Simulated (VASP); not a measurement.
Computed with PBEsol GGA, VASP's PBE PAW potentials (set 64) (plane waves; VASP 6.6.1).

The input files of a VASP run:

File KPOINTS:
```
Automatic
0
Gamma
3 3 7
```

### POSCAR
```
Ge3N4
1
    8.0654220000     0.0000000000     0.0000000000
   -4.0327110000     6.9848600000     0.0000000000
    0.0000000000     0.0000000000     3.0890700000
Ge N
6 8
Direct
  0.8291500000   0.2354800000   0.7500000000
  0.1708500000   0.7645200000   0.2500000000
  0.5936700000   0.8291500000   0.2500000000
  0.4063300000   0.1708500000   0.7500000000
  0.7645200000   0.5936700000   0.7500000000
  0.2354800000   0.4063300000   0.2500000000
  0.6666670000   0.3333330000   0.7500000000
  0.3333330000   0.6666670000   0.2500000000
  0.6696300000   0.9727200000   0.7500000000
  0.3303700000   0.0272800000   0.2500000000
  0.6969100000   0.6696300000   0.2500000000
  0.3030900000   0.3303700000   0.7500000000
  0.0272800000   0.6969100000   0.7500000000
  0.9727200000   0.3030900000   0.2500000000
```

INCAR:
```
# general
SYSTEM =Ge3N4
PREC   =Accurate
ENCUT  =400   # plane-wave cut-off (eV)
LREAL  =Auto   # projection in real space or not
LASPH  =.True.

# electronic loop
EDIFF  =1E-6
NELM   =100   # most electronic steps
ALGO   =Normal   # blocked Davidson
LMAXMIX=4   # l cut-off of mixed one-centre charges

# smearing
ISMEAR =0   # Gaussian
SIGMA  =0.05   # width (eV)

# functional
GGA    =PS   # PBEsol

# ions
ISIF   =2

# output
LWAVE  =.False.
LCHARG =.False.
```

POTCAR, in this order: Ge_d N (PBE.64 set). Program: vasp_std.

At this cut-off the stress carries a Pulay error, which pulls relaxed volumes low.

Estimate the energy per atom (σ→0), pressure, band gap (on the k-mesh).

The energy per atom (σ→0) is -7.198 eV/atom and the band gap (on the k-mesh) comes out as 2.06 eV. The pressure is -4.71 GPa.

### OSZICAR
```
...
DAV:   9    -0.100773870412E+03    0.15574E-01   -0.91063E-02  2520   0.259E+00    0.298E-01
DAV:  10    -0.100775825214E+03   -0.19548E-02   -0.93654E-03  2238   0.692E-01    0.137E-01
DAV:  11    -0.100776384829E+03   -0.55962E-03   -0.17796E-03  2128   0.362E-01    0.276E-02
DAV:  12    -0.100776404465E+03   -0.19636E-04   -0.11449E-04  2276   0.683E-02    0.118E-02
DAV:  13    -0.100776437666E+03   -0.33201E-04   -0.35048E-05  2064   0.344E-02    0.729E-03
DAV:  14    -0.100776442297E+03   -0.46308E-05   -0.10615E-05  1824   0.147E-02    0.416E-03
DAV:  15    -0.100776442451E+03   -0.15418E-06   -0.12147E-06  1440   0.118E-02
   1 F= -.10077644E+03 E0= -.10077644E+03  d E =-.240274E-20
```

The structure comes from a computed database's Ge3N4 entry; how it stands against other phases isn't given here. The cell was not relaxed at this level.
